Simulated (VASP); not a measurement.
# NbRu (Pm-3m) in VASP: further runs

NbRu is run at these levels: PBEsol; tasks: single point, relaxation of cell and atoms.

Everything below comes from runs of VASP 6.6.1. Logs are shortened: lines on timing, memory, paths and dates and some standing lists are left out, and cuts for length are marked.

## (1) The cell of the first run

It takes space group Pm-3m (No. 221, cubic). The conventional cell has a = 3.139 Å, b = 3.139 Å, c = 3.139 Å, α = 90.00°, β = 90.00°, γ = 90.00°. Within 3.6 Å of Nb (site symmetry m-3m) lie 8 Ru at 2.72 Å and 6 Nb at 3.14 Å. Within 3.6 Å of Ru (site symmetry m-3m) lie 8 Nb at 2.72 Å and 6 Ru at 3.14 Å.

## (2) Single point, PBEsol

The input, INCAR:

```
ALGO = Normal
EDIFF = 1E-6
ENCUT = 520
GGA = PS
ISIF = 2
ISMEAR = 1
LASPH = True
LCHARG = False
LREAL = False
LWAVE = False
NBANDS = 20
NELM = 100
PREC = Accurate
SIGMA = 0.1
```

The input, KPOINTS:

```
k-points
0
Gamma
  15 15 15
```

The input, POSCAR:

```
NbRu
1.0
    3.1388025855      0.0000000000      0.0000000000
    0.0000000000      3.1388025855      0.0000000000
    0.0000000000      0.0000000000      3.1388025855
Nb Ru
1 1
Direct
    0.0000000000      0.0000000000      0.0000000000
    0.5000000000      0.5000000000      0.5000000000
```

Potentials or basis: VASP PAW PBE potentials, release 64 (Nb_sv, Ru_pv).

Command:

```
> cat potpaw_PBE.64/Nb_sv/POTCAR potpaw_PBE.64/Ru_pv/POTCAR > POTCAR
> mpirun -np 1 vasp_std > vasp.out
```

OUTCAR:

```text
EDIFF = 1E-6
   ENCUT = 520
   GGA = PS
   ISIF = 2
   ISMEAR = 1
   LASPH = True
   LREAL = False
   NELM = 100
   PREC = Accurate

 ion  position               nearest neighbor table
   1  0.000  0.000  0.000-   2 2.72   2 2.72   2 2.72   2 2.72   2 2.72   2 2.72   2 2.72   2 2.72

   2  0.500  0.500  0.500-   1 2.72   1 2.72   1 2.72   1 2.72   1 2.72   1 2.72   1 2.72   1 2.72

  LATTYP: Found a simple cubic cell.
 ALAT       =     3.1388025855

  Lattice vectors:

 A1 = (   3.1388025855,   0.0000000000,   0.0000000000)
 A2 = (   0.0000000000,   3.1388025855,   0.0000000000)
 A3 = (   0.0000000000,   0.0000000000,   3.1388025855)

Analysis of symmetry for initial positions (statically):
=====================================================================
 Subroutine PRICEL returns:
 Original cell was already a primitive cell.

 Routine SETGRP: Setting up the symmetry group for a
 simple cubic supercell.

 Subroutine GETGRP returns: Found 48 space group operations
 (whereof 48 operations were pure point group operations)
 out of a pool of 48 trial point group operations.

The static configuration has the point symmetry O_h .

Analysis of symmetry for dynamics (positions and initial velocities):
=====================================================================
 Subroutine PRICEL returns:
 Original cell was already a primitive cell.

 Routine SETGRP: Setting up the symmetry group for a
 simple cubic supercell.

 Subroutine GETGRP returns: Found 48 space group operations
 (whereof 48 operations were pure point group operations)
 out of a pool of 48 trial point group operations.

The dynamic configuration has the point symmetry O_h .

 Subroutine INISYM returns: Found 48 space group operations
 (whereof 48 operations are pure point group operations),
 and found     1 'primitive' translations

----------------------------------------------------------------------------------------

                                     Primitive cell

  volume of cell :      30.9237

  direct lattice vectors                    reciprocal lattice vectors
     3.138802586  0.000000000  0.000000000     0.318592830  0.000000000  0.000000000
     0.000000000  3.138802586  0.000000000     0.000000000  0.318592830  0.000000000
     0.000000000  0.000000000  3.138802586     0.000000000  0.000000000  0.318592830

  length of vectors
     3.138802586  3.138802586  3.138802586     0.318592830  0.318592830  0.318592830

  position of ions in fractional coordinates (direct lattice)
     0.000000000  0.000000000  0.000000000
[... 77 lines left out ...]
   NELM   =    100;   NELMIN=  2; NELMDL= -5     # of ELM steps
   EDIFF  = 0.1E-05   stopping-criterion for ELM
   LREAL  =      F    real-space projection
   EDIFFG = 0.1E-04   stopping-criterion for IOM
   NSW    =      0    number of steps for IOM
   IBRION =     -1    ionic relax: 0-MD 1-quasi-New 2-CG
   NFREE  =      0    steps in history (QN), initial steepest desc. (CG)
   ISIF   =      2    stress and relaxation
   ISYM   =      2    0-nonsym 1-usesym 2-fastsym
   POTIM  = 0.5000    time-step for ionic-motion
   TEBEG  =    0.0;   TEEND  =   0.0 temperature during run
   PSTRESS=    0.0 pullay stress
   NELECT =      27.0000    total number of electrons
   NUPDOWN=      -1.0000    fix difference up-down
   EMIN   =  10.00;   EMAX   =-10.00  energy-range for DOS
   EFERMI =   0.00;   METHOD = LEGACY
   ISMEAR =     1;   SIGMA  =   0.10  broadening in eV -4-tet -1-fermi 0-gaus
   EFERMI_NEDOS =   21; number of points for ismear=-14 and -15
   IALGO  =     38    algorithm
   IMIX   =      4    mixing-type and parameters
     AMIX     =   0.40;   BMIX     =  1.00
     AMIX_MAG =   1.60;   BMIX_MAG =  1.00
  volume/ion in A,a.u.               =      15.46       104.34
  Fermi-wavevector in a.u.,A,eV,Ry     =   1.564704  2.956861 33.311108  2.448297
  Thomas-Fermi vector in A             =   2.667288
   LORBIT       =      0    0 simple, 1 ext, 2 COOP (PROOUT), +10 PAW based schemes
   GGA     = PS    functional components
   LHFCALC =     F    Hartree Fock is set to
   AEXX    =    0.0000 exact exchange contribution
   IVDW    =     0    specifies the selected vdW correction
   LEPSILON=     F    determine dielectric tensor
   LRPA    =     F    only Hartree local field effects (RPA)
 non-spin polarized calculation
 Methfessel and Paxton  Order N= 1 SIGMA  =   0.10
  energy-cutoff  :      520.00
  volume of cell :       30.92
 maximum number of plane-waves:       858
 NGX is ok and might be reduce to    24
   NGX = 11   NGY = 11   NGZ = 11

 number of electron      26.9999994 magnetization

 Free energy of the ion-electron system (eV)
  ---------------------------------------------------
  ext. energy  EPLUGINS =         0.00000000
  ---------------------------------------------------
  free energy    TOTEN  =       -21.42262092 eV

  energy without entropy =      -21.42295218  energy(sigma->0) =      -21.42273134

 E-fermi :  12.9072     XC(G=0): -13.4752

 val. band max:       12.9011806960   @ k =   0.4667   0.4667   0.0667
 cond. band min:      12.9095984893   @ k =   0.4667   0.4667   0.0000
 fundamental gap:      0.0084177933
 Fermi energy:        12.9072315436

 k-point     1 :       0.0000    0.0000    0.0000
  band No.  band energies     occupation
      1     -42.5669      2.00000
      2     -30.2088      2.00000
      3     -30.2088      2.00000
      4     -30.2088      2.00000
      5     -18.4439      2.00000
      6     -18.4439      2.00000
[... 541 lines left out ...]
     19      18.6954      0.00000
     20      23.2162      0.00000

 [... further k-points ...]

------------------------ aborting loop because EDIFF is reached ----------------------------------------

  FORCE on cell =-STRESS in cart. coord.  units (eV):
  Direction    XX          YY          ZZ          XY          YZ          ZX
  --------------------------------------------------------------------------------------
  -------------------------------------------------------------------------------------
  Total       -0.0493854     -0.0493854     -0.0493854     -0.0000000      0.0000000     -0.0000000
  in kB       -2.5586856     -2.5586856     -2.5586856     -0.0000000      0.0000000     -0.0000000
  external PRESSURE =      -2.5586856 kB  Pullay stress =       0.0000000 kB

 VOLUME and BASIS-vectors are now :
 -----------------------------------------------------------------------------
  energy-cutoff  :      520.00
  volume of cell :       30.92
      direct lattice vectors                 reciprocal lattice vectors
     3.138802586  0.000000000  0.000000000     0.318592830  0.000000000  0.000000000
     0.000000000  3.138802586  0.000000000     0.000000000  0.318592830  0.000000000
     0.000000000  0.000000000  3.138802586     0.000000000  0.000000000  0.318592830

 POSITION                                       TOTAL-FORCE (eV/Angst)
 -----------------------------------------------------------------------------------
      0.00000      0.00000      0.00000         0.000000      0.000000      0.000000
      1.56940      1.56940      1.56940         0.000000      0.000000      0.000000
 -----------------------------------------------------------------------------------
    total drift:                                0.000000      0.000000     -0.000000

  FREE ENERGIE OF THE ION-ELECTRON SYSTEM (eV)
  ---------------------------------------------------
  free  energy   TOTEN  =       -21.4226209224 eV

  energy  without entropy=      -21.4229521828  energy(sigma->0) =      -21.42273134
```

stdout:

```text
POSCAR found type information on POSCAR NbRu
 POSCAR found :  2 types and       2 ions
 scaLAPACK will be used
 -----------------------------------------------------------------------------
|                                                                             |
|                                                                             |
|     You enforced a specific xc type in the INCAR file but a different       |
|     I HOPE YOU KNOW WHAT YOU ARE DOING!                                     |
|                                                                             |
 -----------------------------------------------------------------------------

 LDA part: xc-table for (Slater+PW92), standard interpolation
 POSCAR, INCAR and KPOINTS ok, starting setup
 FFT: planning ... GRIDC
 FFT: planning ... GRID_SOFT
 FFT: planning ... GRID
 WAVECAR not read
 entering main loop
```

Run time: 25 s. Hardware: 1 thread of Intel Xeon 6975P-C (Granite Rapids), shared host; peak memory 0.19 GiB.

What came out:

```
Free energy            : -21.4226 eV
Pressure               : -0.3 GPa
Band gap on the k mesh : zero (an odd number of electrons rules out a gap without spin polarisation)
```

Caveat: the PAW data sets were made with another functional, which shifts forces and pressure a little.

## (3) Relaxation of cell and atoms, PBEsol

This run uses another cell than the first one, of 15.33 Å³/atom.

The input, INCAR:

```
PREC = Accurate ; ENCUT = 600
EDIFF = 1E-7 ; ISMEAR = 1
SIGMA = 0.1 ; LREAL = False
LASPH = True ; NELM = 100
ALGO = Normal ; ISIF = 3
LWAVE = False ; LCHARG = False
GGA = PS ; IBRION = 2
NSW = 80 ; EDIFFG = -0.03
```

The input, KPOINTS:

```
regular mesh
0
Gamma
  15 15 15
```

The input, POSCAR:

```
NbRu
1.0
    3.1300000000      0.0000000000      0.0000000000
    0.0000000000      3.1300000000      0.0000000000
    0.0000000000      0.0000000000      3.1300000000
Nb Ru
1 1
Direct
    0.0000000000      0.0000000000      0.0000000000
    0.5000000000      0.5000000000      0.5000000000
```

Potentials or basis: VASP PAW PBE potentials, release 64 (Nb_sv, Ru_pv).

Command:

```
> cat potpaw_PBE.64/Nb_sv/POTCAR potpaw_PBE.64/Ru_pv/POTCAR > POTCAR
> mpirun -np 1 vasp_std > vasp.out
```

Run time: 2 min. Hardware: 1 thread of Intel Xeon 6975P-C (Granite Rapids), shared host; peak memory 0.22 GiB.

Results (log left out):

| Item | Value |
| --- | --- |
| Free energy | -21.4228 eV |
| Relaxed volume | 15.45 Å³/atom |
| Relaxed cell | a = 3.138 Å, b = 3.138 Å, c = 3.138 Å, α = 90.00°, β = 90.00°, γ = 90.00° |
| Space group after relaxing (to 0.1 Å) | Pm-3m (No. 221) |
| Energy gained by relaxing | 0.7 meV/atom |
| Ionic steps | 3 |
| Pressure after relaxing | 0.0 GPa |
| Band gap on the k mesh | zero (an odd number of electrons rules out a gap without spin polarisation) |

The path:
```tsv
step	energy change (eV)	largest force (eV/Å)	pressure (GPa)	volume (Å³)
1	0.0000	0.0000	1.96	30.66
2	0.0079	0.0000	-4.78	31.50
3	-0.0014	0.0000	-0.01	30.90
```

Final structure:
```
Nb Ru
1.0
     3.13785    0.00000    0.00000
     0.00000    3.13785    0.00000
     0.00000    0.00000    3.13785
Nb Ru
1 1
Direct
  0.00000 0.00000 0.00000
  0.50000 0.50000 0.50000
```

Levels at points of the mesh, in eV from the Fermi level:
```csv
k point,band 11,band 12,band 13,band 14,band 15,band 16
"(0.00, 0.00, 0.00)",-2.41,-2.41,-2.41,0.85,0.85,3.58
```

Caveat: the PAW data sets were made with another functional, which shifts forces and pressure a little.
